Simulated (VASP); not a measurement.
OSZICAR of a VASP run on ZnSiP₂ (chalcopyrite):

File OSZICAR:
```
...
 Linear response DOF=           7
 Linear response progress:
  Degree of freedom:   1/  7
       N       E                     dE             d eps       ncg     rms          rms(c)
RMM:   1    -0.215053322633E+00   -0.21505E+00   -0.89347E-03 17507   0.161E+00
RMM:   2    -0.212086668295E+00    0.29667E-02   -0.26231E-03 16376   0.360E-01    0.114E-01
RMM:   3    -0.211984744976E+00    0.10192E-03   -0.21511E-04 18344   0.672E-02    0.617E-02
RMM:   4    -0.211884859905E+00    0.99885E-04   -0.33209E-05 18289   0.279E-02    0.158E-02
RMM:   5    -0.211873862673E+00    0.10997E-04   -0.33597E-06 18480   0.892E-03    0.330E-03
RMM:   6    -0.211883353174E+00   -0.94905E-05   -0.60294E-07 18631   0.282E-03    0.604E-04
RMM:   7    -0.211884721263E+00   -0.13681E-05   -0.70039E-08 18741   0.938E-04    0.282E-04
RMM:   8    -0.211885688933E+00   -0.96767E-06    0.16446E-08 18745   0.388E-04    0.671E-05
RMM:   9    -0.211885629948E+00    0.58985E-07    0.11214E-08 18965   0.120E-04    0.339E-05
RMM:  10    -0.211885512306E+00    0.11764E-06    0.61701E-09 19075   0.615E-05    0.928E-06
RMM:  11    -0.211885499265E+00    0.13041E-07    0.33797E-09 20737   0.322E-05    0.357E-06
RMM:  12    -0.211885486447E+00    0.12817E-07    0.28851E-09 21246   0.228E-05    0.138E-06
RMM:  13    -0.211885489342E+00   -0.28950E-08    0.31352E-09 22186   0.187E-05    0.699E-07
 Linear response progress:
  Degree of freedom:   2/  7
       N       E                     dE             d eps       ncg     rms          rms(c)
RMM:   1    -0.215095728206E+00   -0.21510E+00   -0.57890E-03 10168   0.164E+00
RMM:   2    -0.212286870002E+00    0.28089E-02   -0.23953E-03  9569   0.352E-01    0.111E-01
RMM:   3    -0.212162526875E+00    0.12434E-03   -0.20574E-04 10644   0.680E-02    0.590E-02
RMM:   4    -0.212059094487E+00    0.10343E-03   -0.41758E-05 10709   0.294E-02    0.172E-02
RMM:   5    -0.212043645773E+00    0.15449E-04   -0.37620E-06 10708   0.100E-02    0.329E-03
RMM:   6    -0.212050887026E+00   -0.72413E-05   -0.55778E-07 10797   0.267E-03    0.762E-04
RMM:   7    -0.212053526533E+00   -0.26395E-05   -0.91141E-08 10892   0.996E-04    0.215E-04
RMM:   8    -0.212054072259E+00   -0.54573E-06   -0.21584E-08 10879   0.364E-04    0.672E-05
RMM:   9    -0.212053970520E+00    0.10174E-06   -0.59826E-09 10967   0.127E-04    0.275E-05
RMM:  10    -0.212053901176E+00    0.69344E-07   -0.77531E-09 11042   0.649E-05    0.652E-06
RMM:  11    -0.212053904895E+00   -0.37182E-08   -0.36300E-09 12185   0.359E-05    0.314E-06
 Linear response progress:
  Degree of freedom:   3/  7
       N       E                     dE             d eps       ncg     rms          rms(c)
RMM:   1    -0.257596009684E-01   -0.25760E-01    0.30225E-02 29885   0.804E-01
RMM:   2    -0.211828359456E-01    0.45768E-02   -0.30697E-03 17763   0.278E-01    0.139E-01
RMM:   3    -0.210813254431E-01    0.10151E-03   -0.25849E-04 18231   0.689E-02    0.752E-02
RMM:   4    -0.210636870519E-01    0.17638E-04   -0.15625E-04 18318   0.439E-02    0.167E-02
RMM:   5    -0.210360591618E-01    0.27628E-04   -0.17330E-05 18450   0.159E-02    0.354E-03
RMM:   6    -0.210377668253E-01   -0.17077E-05   -0.14664E-06 18802   0.369E-03    0.185E-03
RMM:   7    -0.210401438702E-01   -0.23770E-05   -0.45465E-07 18755   0.188E-03    0.579E-04
RMM:   8    -0.210392141811E-01    0.92969E-06   -0.69128E-08 18669   0.659E-04    0.288E-04
RMM:   9    -0.210390238062E-01    0.19037E-06   -0.36134E-08 18841   0.321E-04    0.648E-05
RMM:  10    -0.210390352917E-01   -0.11485E-07   -0.52446E-08 18765   0.939E-05    0.376E-05
RMM:  11    -0.210390141750E-01    0.21117E-07   -0.33585E-08 18987   0.469E-05    0.793E-06
RMM:  12    -0.210390250286E-01   -0.10854E-07   -0.15908E-08 19488   0.259E-05    0.516E-06
RMM:  13    -0.210390195351E-01    0.54935E-08   -0.78474E-10 18750   0.175E-05    0.119E-06
 Linear response progress:
  Degree of freedom:   4/  7
       N       E                     dE             d eps       ncg     rms          rms(c)
RMM:   1    -0.263648360795E-01   -0.26365E-01    0.31252E-02 17283   0.815E-01
RMM:   2    -0.216183032096E-01    0.47465E-02   -0.31206E-03 10321   0.283E-01    0.138E-01
RMM:   3    -0.214742943275E-01    0.14401E-03   -0.31463E-04 10626   0.792E-02    0.741E-02
RMM:   4    -0.214324856195E-01    0.41809E-04   -0.18635E-04 10648   0.500E-02    0.168E-02
RMM:   5    -0.214069089997E-01    0.25577E-04   -0.16767E-05 10706   0.170E-02    0.422E-03
RMM:   6    -0.214075494716E-01   -0.64047E-06   -0.16290E-06 10917   0.402E-03    0.181E-03
RMM:   7    -0.214090424421E-01   -0.14930E-05   -0.18822E-07 10777   0.152E-03    0.289E-04
RMM:   8    -0.214086067035E-01    0.43574E-06   -0.45997E-08 10913   0.479E-04    0.116E-04
RMM:   9    -0.214082784787E-01    0.32822E-06    0.32098E-09 11034   0.226E-04    0.500E-05
RMM:  10    -0.214083909576E-01   -0.11248E-06   -0.25768E-08 10966   0.101E-04    0.154E-05
RMM:  11    -0.214083901867E-01    0.77098E-09   -0.52400E-09 11125   0.420E-05    0.571E-06
 Linear response progress:
  Degree of freedom:   5/  7
       N       E                     dE             d eps       ncg     rms          rms(c)
RMM:   1    -0.592081338304E-01   -0.59208E-01    0.21899E-02 15479   0.128E+00
RMM:   2    -0.532919797028E-01    0.59162E-02   -0.50939E-03  9794   0.430E-01    0.144E-01
RMM:   3    -0.534391744956E-01   -0.14719E-03   -0.57973E-04 10533   0.116E-01    0.766E-02
RMM:   4    -0.536315887843E-01   -0.19241E-03   -0.21803E-04  9888   0.560E-02    0.200E-02
RMM:   5    -0.536137117533E-01    0.17877E-04   -0.20182E-05 10676   0.192E-02    0.634E-03
RMM:   6    -0.536186364103E-01   -0.49247E-05   -0.22191E-06 10909   0.499E-03    0.404E-03
RMM:   7    -0.536240094869E-01   -0.53731E-05   -0.45350E-07 10350   0.213E-03    0.126E-03
RMM:   8    -0.536257378346E-01   -0.17283E-05    0.61558E-08  9883   0.101E-03    0.476E-04
RMM:   9    -0.536261018709E-01   -0.36404E-06    0.44135E-08 10986   0.308E-04    0.222E-04
RMM:  10    -0.536264044046E-01   -0.30253E-06    0.46552E-08 10990   0.126E-04    0.401E-05
RMM:  11    -0.536263469285E-01    0.57476E-07    0.66602E-08 10549   0.561E-05    0.186E-05
RMM:  12    -0.536263207549E-01    0.26174E-07    0.11841E-08 11361   0.323E-05    0.583E-06
RMM:  13    -0.536263286311E-01   -0.78762E-08   -0.94402E-09 11592   0.221E-05    0.222E-06
 Linear response progress:
  Degree of freedom:   6/  7
       N       E                     dE             d eps       ncg     rms          rms(c)
RMM:   1    -0.607079368831E-01   -0.60708E-01    0.18003E-02 28262   0.131E+00
RMM:   2    -0.536844790713E-01    0.70235E-02   -0.57733E-03 16030   0.517E-01    0.149E-01
RMM:   3    -0.537938909215E-01   -0.10941E-03   -0.90721E-04 18217   0.147E-01    0.767E-02
RMM:   4    -0.539762878224E-01   -0.18240E-03   -0.26283E-04 18300   0.571E-02    0.234E-02
RMM:   5    -0.539724418364E-01    0.38460E-05   -0.30520E-05 16795   0.240E-02    0.656E-03
RMM:   6    -0.539837564778E-01   -0.11315E-04   -0.54736E-06 17742   0.839E-03    0.452E-03
RMM:   7    -0.539860064805E-01   -0.22500E-05   -0.10168E-06 18523   0.287E-03    0.156E-03
RMM:   8    -0.539870532909E-01   -0.10468E-05   -0.52933E-07 16971   0.126E-03    0.450E-04
RMM:   9    -0.539882527018E-01   -0.11994E-05   -0.15989E-07 18588   0.510E-04    0.139E-04
RMM:  10    -0.539883780981E-01   -0.12540E-06    0.53743E-09 17964   0.207E-04    0.452E-05
RMM:  11    -0.539883280692E-01    0.50029E-07    0.32759E-08 19080   0.885E-05    0.171E-05
RMM:  12    -0.539883486872E-01   -0.20618E-07   -0.17445E-08 19106   0.389E-05    0.531E-06
RMM:  13    -0.539883530180E-01   -0.43308E-08    0.29347E-08 19748   0.253E-05    0.204E-06
 Linear response progress:
  Degree of freedom:   7/  7
       N       E                     dE             d eps       ncg     rms          rms(c)
RMM:   1    -0.613609508525E-01   -0.61361E-01    0.14829E-02 28305   0.130E+00
RMM:   2    -0.542776741502E-01    0.70833E-02   -0.57473E-03 15981   0.508E-01    0.144E-01
RMM:   3    -0.543891341848E-01   -0.11146E-03   -0.84478E-04 18183   0.143E-01    0.749E-02
RMM:   4    -0.545672341131E-01   -0.17810E-03   -0.23248E-04 18273   0.536E-02    0.219E-02
RMM:   5    -0.545617498861E-01    0.54842E-05   -0.28943E-05 17326   0.198E-02    0.678E-03
RMM:   6    -0.545711624087E-01   -0.94125E-05   -0.53988E-06 18773   0.588E-03    0.414E-03
RMM:   7    -0.545728027280E-01   -0.16403E-05   -0.18865E-06 17459   0.223E-03    0.924E-04
RMM:   8    -0.545740323196E-01   -0.12296E-05   -0.53561E-07 17389   0.948E-04    0.422E-04
RMM:   9    -0.545747266693E-01   -0.69435E-06   -0.13162E-07 18944   0.370E-04    0.122E-04
RMM:  10    -0.545749211327E-01   -0.19446E-06   -0.24141E-08 17667   0.168E-04    0.410E-05
RMM:  11    -0.545748932272E-01    0.27905E-07   -0.88916E-09 19106   0.712E-05    0.135E-05
RMM:  12    -0.545749043583E-01   -0.11131E-07   -0.39312E-08 18974   0.336E-05    0.413E-06
RMM:  13    -0.545749029552E-01    0.14032E-08   -0.21240E-08 19539   0.233E-05    0.151E-06
 Linear response finished
```

Question: Which electronic solver shows in the log?

Answer: It is RMM-DIIS, which VASP's linear-response part uses here. These lines don't tell the ground state's solver: the INCAR had ALGO = Normal, which is blocked Davidson.

Question: Did the linear response converge?

Answer: Yes. For each of the 7 degrees of freedom the last dE is below EDIFF = 1E-8, long before the limit of NELM = 100 steps. The E column holds response energies, not the crystal's total energy (PBEsol GGA, plane waves, VASP's PBE PAW potentials (set 64)).

The compound is ZnSiP2 in the chalcopyrite structure. It was relaxed first.
